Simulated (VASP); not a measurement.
# MgAl2SiC (a cell with a defect) in VASP: further runs

One crystal, MgAl2SiC (a cell with a defect), is run at these levels: PBE; tasks: single point, molecular dynamics.

Everything below comes from runs of VASP 6.6.1. Logs are shortened: lines on timing, memory, paths and dates and some standing lists are left out, and cuts for length are marked.

## Step 1: Starting point

The cell holds a defect, 5 atoms: a = 3.487 Å, b = 3.456 Å, c = 5.805 Å, α = 88.55°, β = 88.88°, γ = 119.42°.

The cell was built by a generator and needn't be a form met in nature.

## Step 2: Single point, PBE

INCAR reads:

```
ALGO = Fast
EDIFF = 1E-7
ENCUT = 520
GGA = PE
ISIF = 2
ISMEAR = -1
LASPH = T
LCHARG = F
LREAL = F
LWAVE = F
NBANDS = 16
NELM = 100
PREC = Accurate
SIGMA = 0.1
```

KPOINTS reads:

```
k-points
0
Gamma
  5 5 3
```

POSCAR reads:

```
MgAl2SiC
1.0
    3.4868910000      0.0263000000      0.0333470000
   -1.7206690000      2.9964430000      0.0432040000
    0.0574410000      0.1190970000      5.8031580000
Al Si C Mg
2 1 1 1
Direct
    0.3321471931      0.7052437222      0.2958505589
    0.7282383007      0.4001473781      0.5637717377
    0.2882830547      0.6626967227      0.7950091098
    0.6652948518      0.3808103399      0.2544335141
    0.9449153698      0.9517109809      1.0359792351
```

Potentials or basis: VASP PAW PBE potentials, release 64 (Al, Si, C, Mg).

On the command line:

```bash
cat potpaw_PBE.64/Al/POTCAR potpaw_PBE.64/Si/POTCAR potpaw_PBE.64/C/POTCAR potpaw_PBE.64/Mg/POTCAR > POTCAR
mpirun -np 1 vasp_std > vasp.out
```

OUTCAR:

```text
EDIFF = 1E-7
   ENCUT = 520
   GGA = PE
   ISIF = 2
   ISMEAR = -1
   LASPH = T
   LREAL = F
   NELM = 100
   PREC = Accurate

 ion  position               nearest neighbor table
   1  0.332  0.705  0.296-   4 1.99   4 2.04   4 2.05   2 2.36   5 2.36   5 2.44   2 2.62   2 2.67
                             5 2.78   3 2.89   3 2.92
   2  0.728  0.400  0.564-   4 1.81   3 2.21   1 2.36   3 2.52   3 2.56   1 2.62   1 2.67   5 3.26
                             5 3.39   5 3.43
   3  0.288  0.663  0.795-   2 2.21   5 2.36   5 2.48   5 2.51   2 2.52   2 2.56   1 2.89   1 2.92

   4  0.665  0.381  0.254-   2 1.81   1 1.99   1 2.04   1 2.05   5 2.09   5 2.49   5 2.58
   5  0.945  0.952  0.036-   4 2.09   3 2.36   1 2.36   1 2.44   3 2.48   4 2.49   3 2.51   4 2.58
                             1 2.78   2 3.26   2 3.39   2 3.43

  LATTYP: Found a triclinic cell.
 ALAT       =     3.5017674756
 B/A-ratio  =     0.9958255814
 C/A-ratio  =     1.6576383865
 COS(alpha) =     0.0196100144
 COS(beta)  =     0.0445569564
 COS(gamma) =     0.5110620613

  Lattice vectors:

 A1 = (  -1.7662220000,  -3.0227430000,  -0.0765510000)
 A2 = (  -3.4868910000,  -0.0263000000,  -0.0333470000)
 A3 = (  -0.0574410000,  -0.1190970000,  -5.8031580000)

Analysis of symmetry for initial positions (statically):
=====================================================================
 Subroutine PRICEL returns:
 Original cell was already a primitive cell.

 Routine SETGRP: Setting up the symmetry group for a
 triclinic supercell.

 Subroutine GETGRP returns: Found  1 space group operations
 (whereof  1 operations were pure point group operations)
 out of a pool of  2 trial point group operations.

The static configuration has the point symmetry C_1 .

Analysis of symmetry for dynamics (positions and initial velocities):
=====================================================================
 Subroutine PRICEL returns:
 Original cell was already a primitive cell.

 Routine SETGRP: Setting up the symmetry group for a
 triclinic supercell.

 Subroutine GETGRP returns: Found  1 space group operations
 (whereof  1 operations were pure point group operations)
 out of a pool of  2 trial point group operations.

The dynamic configuration has the point symmetry C_1 .

 Subroutine INISYM returns: Found  1 space group operations
 (whereof  1 operations are pure point group operations),
 and found     1 'primitive' translations

----------------------------------------------------------------------------------------

                                     Primitive cell

  volume of cell :      60.8651

  direct lattice vectors                    reciprocal lattice vectors
     3.486891000  0.026300000  0.033347000     0.285609966  0.164097182 -0.006194766
    -1.720669000  2.996443000  0.043204000    -0.002442310  0.332424577 -0.006798106
     0.057441000  0.119097000  5.803158000    -0.001623033 -0.003417832  0.172406176

  length of vectors
     3.487149632  3.455609794  5.804664188     0.329453052  0.332503051  0.172447689

  position of ions in fractional coordinates (direct lattice)
     0.332147193  0.705243722  0.295850559
     0.728238301  0.400147378  0.563771738
     0.288283055  0.662696723  0.795009110
     0.665294852  0.380810340  0.254433514
     0.944915370  0.951710981  0.035979235

  ion indices of the primitive-cell ions
   primitive index   ion index
                 1           1
                 2           2
                 3           3
                 4           4
                 5           5

----------------------------------------------------------------------------------------

 KPOINTS: k-points

Automatic generation of k-mesh.
 Grid dimensions read from file:
 generate k-points for:    5    5    3

 Generating k-lattice:

  Cartesian coordinates                     Fractional coordinates (reciprocal lattice)
     0.057121993  0.032819436 -0.001238953     0.200000000  0.000000000 -0.000000000
    -0.000488462  0.066484915 -0.001359621    -0.000000000  0.200000000  0.000000000
    -0.000541011 -0.001139277  0.057468725     0.000000000  0.000000000  0.333333333

  Length of vectors
     0.065890610  0.066500610  0.057482563

  Shift w.r.t. Gamma in fractional coordinates (k-lattice)
     0.000000000  0.000000000  0.000000000

 Subroutine IBZKPT returns following result:
 ===========================================

 Found     38 irreducible k-points:

 Following reciprocal coordinates:
            Coordinates               Weight
  0.000000  0.000000  0.000000      1.000000
  0.200000  0.000000 -0.000000      2.000000
  0.400000  0.000000  0.000000      2.000000
 -0.000000  0.200000  0.000000      2.000000
  0.200000  0.200000 -0.000000      2.000000
  0.400000  0.200000  0.000000      2.000000
[... 16 lines left out ...]
 -0.200000  0.200000  0.333333      2.000000
 -0.000000  0.400000  0.333333      2.000000
 [... further k-points ...]
[... 33 lines left out ...]
   ISMEAR =    -1;   SIGMA  =   0.10  broadening in eV -4-tet -1-fermi 0-gaus
   EFERMI_NEDOS =   21; number of points for ismear=-14 and -15
   IALGO  =     68    algorithm
   IMIX   =      4    mixing-type and parameters
     AMIX     =   0.40;   BMIX     =  1.00
     AMIX_MAG =   1.60;   BMIX_MAG =  1.00
  volume/ion in A,a.u.               =      12.17        82.15
  Fermi-wavevector in a.u.,A,eV,Ry     =   1.048718  1.981789 14.963811  1.099809
  Thomas-Fermi vector in A             =   2.183651
   LORBIT       =      0    0 simple, 1 ext, 2 COOP (PROOUT), +10 PAW based schemes
   GGA     = PE    functional components
   LHFCALC =     F    Hartree Fock is set to
   AEXX    =    0.0000 exact exchange contribution
   IVDW    =     0    specifies the selected vdW correction
   LEPSILON=     F    determine dielectric tensor
   LRPA    =     F    only Hartree local field effects (RPA)
 non-spin polarized calculation
 RMM-DIIS sequential band-by-band and
  energy-cutoff  :      520.00
  volume of cell :       60.87
 maximum number of plane-waves:      1657
 NGX is ok and might be reduce to    28
   NGX = 13   NGY = 13   NGZ = 21

 number of electron      16.0000000 magnetization

 Free energy of the ion-electron system (eV)
  ---------------------------------------------------
  ext. energy  EPLUGINS =         0.00000000
  ---------------------------------------------------
  free energy    TOTEN  =       -19.98438406 eV

  energy without entropy =      -19.93780272  energy(sigma->0) =      -19.96109339

 E-fermi :   9.3281     XC(G=0): -10.9388

 val. band max:        9.3164231330   @ k =  -0.2000   0.2000   0.3333
 cond. band min:       9.3390111838   @ k =   0.0000  -0.2000   0.3333
 fundamental gap:      0.0225880508
 Fermi energy:         9.3281231617

 k-point     1 :       0.0000    0.0000    0.0000
  band No.  band energies     occupation
      1      -5.7187      2.00000
      2      -1.4232      2.00000
      3       0.7360      2.00000
      4       5.5894      2.00000
      5       5.6349      2.00000
      6       8.0194      2.00000
[... 8 lines left out ...]
     15      14.7458      0.00000
     16      15.4136      0.00000

 k-point     2 :       0.2000    0.0000   -0.0000
  band No.  band energies     occupation
      1      -5.2395      2.00000
      2      -0.9568      2.00000
      3       1.2864      2.00000
      4       3.5388      2.00000
      5       5.1472      2.00000
      6       7.3208      2.00000
[... 8 lines left out ...]
     15      15.0750      0.00000
     16      16.0897      0.00000

 k-point     3 :       0.4000    0.0000    0.0000
  band No.  band energies     occupation
      1      -4.0936      2.00000
      2      -0.3951      2.00000
      3       1.7988      2.00000
      4       2.9461      2.00000
      5       4.0658      2.00000
      6       4.5751      2.00000
[... 8 lines left out ...]
     15      16.9181      0.00000
     16      17.4559      0.00000
[... 362 lines left out ...]
 k-point    23 :      -0.2000    0.2000    0.3333
  band No.  band energies     occupation
      1      -5.1040      2.00000
      2      -1.7563      2.00000
      3       2.6157      2.00000
      4       4.0163      2.00000
      5       5.1337      2.00000
      6       6.2580      2.00000
[... 8 lines left out ...]
     15      15.6705      0.00000
     16      16.5020      0.00000

 k-point    24 :      -0.0000    0.4000    0.3333
  band No.  band energies     occupation
      1      -4.0178      2.00000
      2      -0.2949      2.00000
      3       0.9158      2.00000
      4       3.4352      2.00000
      5       4.4337      2.00000
      6       4.5870      2.00000
[... 8 lines left out ...]
     15      16.5690      0.00000
     16      16.9695      0.00000

 [... further k-points ...]

------------------------ aborting loop because EDIFF is reached ----------------------------------------

  FORCE on cell =-STRESS in cart. coord.  units (eV):
  Direction    XX          YY          ZZ          XY          YZ          ZX
  --------------------------------------------------------------------------------------
  -------------------------------------------------------------------------------------
  Total       16.1181071      7.9005438     18.0153004      2.3576245     -1.7570641     -0.4579277
  in kB      424.2834498    207.9692079    474.2240347     62.0607017    -46.2519085    -12.0542161
  external PRESSURE =     368.8255642 kB  Pullay stress =       0.0000000 kB

 VOLUME and BASIS-vectors are now :
 -----------------------------------------------------------------------------
  energy-cutoff  :      520.00
  volume of cell :       60.87
      direct lattice vectors                 reciprocal lattice vectors
     3.486891000  0.026300000  0.033347000     0.285609966  0.164097182 -0.006194766
    -1.720669000  2.996443000  0.043204000    -0.002442310  0.332424577 -0.006798106
     0.057441000  0.119097000  5.803158000    -0.001623033 -0.003417832  0.172406176

 POSITION                                       TOTAL-FORCE (eV/Angst)
 -----------------------------------------------------------------------------------
     -0.03834      2.15719      1.75841         0.178040     -0.210439      0.959019
      1.88315      1.28532      3.31323        -2.484180     -1.646306      4.136560
     -0.08940      2.08800      4.65181         2.305226      0.783483     -1.802663
      1.67918      1.18888      1.51516         0.223837     -0.882704     -1.729083
      1.65930      2.88088      0.28142        -0.222923      1.955966     -1.563834
 -----------------------------------------------------------------------------------
    total drift:                                0.000231      0.000111      0.000365

  FREE ENERGIE OF THE ION-ELECTRON SYSTEM (eV)
  ---------------------------------------------------
  free  energy   TOTEN  =       -19.9843840642 eV

  energy  without entropy=      -19.9378027186  energy(sigma->0) =      -19.96109339
```

It took 37 s on 1 thread of Intel Xeon Platinum 8488C (Sapphire Rapids), shared host; peak memory 0.21 GiB.

Results:

- Free energy: -19.9844 eV
- Pressure: 36.9 GPa
- Largest force: 5.098 eV/Å
- Band gap on the k mesh: none (metal or under the smearing width)

Forces on the atoms (eV/Å):
```
Al   0.178 -0.210  0.959
Al  -2.484 -1.646  4.137
Si   2.305  0.783 -1.803
C    0.224 -0.883 -1.729
Mg  -0.223  1.956 -1.564
```

Caveat: the k mesh is coarse (spacing up to 0.42 Å⁻¹), so the values aren't converged; the pressure on the cell as given is tens of GPa.

## Step 3: Single point, PBE

INCAR reads:

```
  PREC = Accurate
  ENCUT = 520
  EDIFF = 1E-7
  ISMEAR = -1
  SIGMA = 0.1
  LREAL = False
  LASPH = True
  NELM = 100
  ALGO = Normal
  ISIF = 2
  LWAVE = False
  LCHARG = False
  GGA = PE
  NBANDS = 16
```

KPOINTS reads:

```
regular mesh
0
Gamma
  5 5 3
```

POSCAR reads:

```
MgAl2SiC
1.0
    3.4868910000      0.0263000000      0.0333470000
   -1.7206690000      2.9964430000      0.0432040000
    0.0574410000      0.1190970000      5.8031580000
Al Si C Mg
2 1 1 1
Direct
    0.3491436822      0.6659843588      0.2130477780
    0.6625764012      0.4487353930      0.6008145739
    0.2903035557      0.6280053367      0.8407837431
    0.7145577652      0.3284087628      0.2520801726
    0.9722607557      1.0073375242      1.0350476431
```

Potentials or basis: VASP PAW PBE potentials, release 64 (Al, Si, C, Mg).

On the command line:

```bash
cat potpaw_PBE.64/Al/POTCAR potpaw_PBE.64/Si/POTCAR potpaw_PBE.64/C/POTCAR potpaw_PBE.64/Mg/POTCAR > POTCAR
mpirun -np 1 vasp_std > vasp.out
```

Wall time 33 s (1 thread of Intel Xeon Platinum 8488C (Sapphire Rapids), shared host); peak memory 0.21 GiB.

Results (log left out):

```
Free energy            : -17.4379 eV
Pressure               : 48.5 GPa
Largest force          : 7.204 eV/Å
Band gap on the k mesh : none (metal or under the smearing width)
```

Forces on the atoms (eV/Å):
```
Al  -0.720 -0.205  6.676
Al   2.423 -1.737 -1.250
Si  -1.666  3.343 -6.161
C   -1.823  0.515  2.143
Mg   1.785 -1.916 -1.409
```

Stress tensor (GPa, compression positive):
```
 50.05   6.43 -10.14
  6.43  45.50  -5.82
-10.14  -5.82  49.85
```

Levels at points of the mesh, in eV from the Fermi level:
```
           k point  band 5  band 6  band 7  band 8  band 9  band 10  band 11  band 12
(0.00, 0.00, 0.00)   -3.20   -1.11    0.21    0.41    0.84     3.18     3.72     4.46
```

Caveat: the k mesh is coarse (spacing up to 0.42 Å⁻¹), so the values aren't converged; the pressure on the cell as given is tens of GPa.

## Step 4: Single point, PBE

INCAR reads:

```
SYSTEM = MgAl2SiC
  PREC = Accurate
  ENCUT = 520
  EDIFF = 1E-6
  ISMEAR = -1
  SIGMA = 0.1
  LREAL = .False.
  LASPH = .True.
  NELM = 100
  ALGO = Normal
  ISIF = 2
  LWAVE = .False.
  LCHARG = .False.
  GGA = PE
  NBANDS = 16
```

KPOINTS reads:

```
Automatic mesh
0
Gamma
  5 5 3
  0 0 0
```

POSCAR reads:

```
MgAl2SiC
1.0
    3.4868910000      0.0263000000      0.0333470000
   -1.7206690000      2.9964430000      0.0432040000
    0.0574410000      0.1190970000      5.8031580000
Al Si C Mg
2 1 1 1
Direct
    0.3232459939      0.6159077820      0.2641298128
    0.6491118131      0.4091018948      0.6261522140
    0.3068170019      0.7233220502      0.7811734865
    0.6525906779      0.3005870513      0.2964130040
    1.0274990584      1.0105351639      0.9971851236
```

On the command line:

```bash
cat potpaw_PBE.64/Al/POTCAR potpaw_PBE.64/Si/POTCAR potpaw_PBE.64/C/POTCAR potpaw_PBE.64/Mg/POTCAR > POTCAR
mpirun -np 1 vasp_std > vasp.out
```

Wall time 29 s (1 thread of Intel Xeon Platinum 8488C (Sapphire Rapids), shared host); peak memory 0.21 GiB.

It converged, with:

| Property | Result |
| --- | --- |
| Free energy | -19.7296 eV |
| Pressure | 41.8 GPa |
| Largest force | 3.544 eV/Å |
| Band gap on the k mesh | none (metal or under the smearing width) |

Forces in eV/Å, atoms in the order of the input:
```
Al  -1.081  1.418  1.936
Al   1.125 -0.670 -2.072
Si   2.363 -1.185 -0.326
C    0.498 -0.335 -1.416
Mg  -2.904  0.772  1.877
```

Stress tensor (GPa, compression positive):
```
47.55 -9.74 -9.74
-9.74 40.82  3.78
-9.74  3.78 37.11
```

Levels at points of the mesh, in eV from the Fermi level:
```csv
k point,band 6,band 7,band 8,band 9,band 10,band 11
"(0.00, 0.00, 0.00)",-0.72,-0.04,0.36,0.84,2.80,3.71
```

Caveat: the k mesh is coarse (spacing up to 0.42 Å⁻¹), so the values aren't converged; the pressure on the cell as given is tens of GPa.

## Step 5: Molecular dynamics, PBE

INCAR reads:

```
PREC = Accurate
ENCUT = 520
EDIFF = 1E-5
ISMEAR = -1
SIGMA = 0.1
LREAL = F
LASPH = T
NELM = 100
ALGO = Normal
ISIF = 2
LWAVE = F
LCHARG = T
GGA = PE
IBRION = 0
NSW = 40
POTIM = 1.5
TEBEG = 2000.0
TEEND = 2000.0
ISYM = 0
NELMIN = 4
RANDOM_SEED = 335057 0 0
MDALGO = 1
ANDERSEN_PROB = 0.0
```

KPOINTS reads:

```
regular mesh
0
Gamma
  5 5 3
```

POSCAR reads:

```
MgAl2SiC
1.0
    3.4868910000      0.0263000000      0.0333470000
   -1.7206690000      2.9964430000      0.0432040000
    0.0574410000      0.1190970000      5.8031580000
Al Si C Mg
2 1 1 1
Direct
    0.3011030000      0.7180530000      0.3821100000
    0.6742680000      0.3092480000      0.6023810000
    0.3644880000      0.7134520000      0.7194250000
    0.6056010000      0.3669670000      0.2236790000
    0.9807350000      0.9865930000      0.9998970000
```

On the command line:

```bash
cat potpaw_PBE.64/Al/POTCAR potpaw_PBE.64/Si/POTCAR potpaw_PBE.64/C/POTCAR potpaw_PBE.64/Mg/POTCAR > POTCAR
mpirun -np 1 vasp_std > vasp.out
```

Run time: 5.4 min. Hardware: 1 thread of Intel Xeon Platinum 8488C (Sapphire Rapids), shared host; peak memory 0.24 GiB.

The path:
| step | potential energy change (eV) | largest force (eV/Å) | pressure (GPa) | volume (Å³) | temperature (K) |
| --- | --- | --- | --- | --- | --- |
| 1 | 0.0000 | 12.7579 | 52.90 | 60.87 | 2366 |
| 2 | -0.5622 | 10.8848 | 50.47 | 60.87 | 3437 |
| 3 | -1.2304 | 9.3800 | 47.48 | 60.87 | 4714 |
| 4 | -1.8746 | 7.6981 | 44.54 | 60.87 | 5950 |
| 5 | -2.4037 | 6.0141 | 42.03 | 60.87 | 6970 |
| 6 | -2.7741 | 4.4555 | 40.19 | 60.87 | 7688 |
| 7 | -2.9829 | 3.1259 | 39.07 | 60.87 | 8096 |
| 8 | -3.0499 | 2.9082 | 38.62 | 60.87 | 8230 |
| 9 | -3.0037 | 3.1932 | 38.72 | 60.87 | 8146 |
| 10 | -2.8785 | 3.4437 | 39.22 | 60.87 | 7909 |
| 11 | -2.7083 | 3.5603 | 39.97 | 60.87 | 7583 |
| 12 | -2.5171 | 3.6420 | 40.87 | 60.87 | 7214 |
| 13 | -2.3150 | 3.9376 | 41.86 | 60.87 | 6823 |
| 14 | -2.1008 | 4.1987 | 42.92 | 60.87 | 6408 |
| 15 | -1.8708 | 4.4103 | 44.04 | 60.87 | 5963 |
| 16 | -1.6281 | 4.5567 | 45.19 | 60.87 | 5495 |
| 17 | -1.3852 | 4.6216 | 46.32 | 60.87 | 5028 |
| 18 | -1.1596 | 4.5876 | 47.34 | 60.87 | 4593 |
| 19 | -0.9652 | 4.6607 | 48.17 | 60.87 | 4217 |
| 20 | -0.8061 | 5.1277 | 48.79 | 60.87 | 3908 |
| 21 | -0.6758 | 5.4439 | 49.25 | 60.87 | 3655 |
| 22 | -0.5626 | 5.6275 | 49.59 | 60.87 | 3434 |
| 23 | -0.4553 | 5.7182 | 49.87 | 60.87 | 3226 |
| 24 | -0.3468 | 5.7712 | 50.14 | 60.87 | 3016 |
| 25 | -0.2357 | 5.9771 | 50.40 | 60.87 | 2801 |
| 26 | -0.1258 | 6.1136 | 50.63 | 60.87 | 2589 |
| 27 | -0.0248 | 6.2159 | 50.81 | 60.87 | 2395 |
| 28 | 0.0560 | 6.5037 | 50.87 | 60.87 | 2241 |
| 29 | 0.1029 | 6.7991 | 50.77 | 60.87 | 2152 |
| 30 | 0.1017 | 7.0340 | 50.47 | 60.87 | 2156 |
| 31 | 0.0400 | 7.1427 | 49.94 | 60.87 | 2276 |
| 32 | -0.0894 | 7.0754 | 49.17 | 60.87 | 2526 |
| 33 | -0.2850 | 6.8083 | 48.21 | 60.87 | 2903 |
| 34 | -0.5359 | 6.3469 | 47.11 | 60.87 | 3386 |
| 35 | -0.8227 | 5.7258 | 45.95 | 60.87 | 3938 |
| 36 | -1.1209 | 5.0007 | 44.83 | 60.87 | 4512 |
| 37 | -1.4065 | 4.2385 | 43.82 | 60.87 | 5062 |
| 38 | -1.6602 | 3.5078 | 42.98 | 60.87 | 5551 |
| 39 | -1.8712 | 3.5947 | 42.36 | 60.87 | 5959 |
| 40 | -2.0382 | 3.9174 | 41.93 | 60.87 | 6283 |

Caveat: the k mesh is coarse (spacing up to 0.42 Å⁻¹), so the values aren't converged.
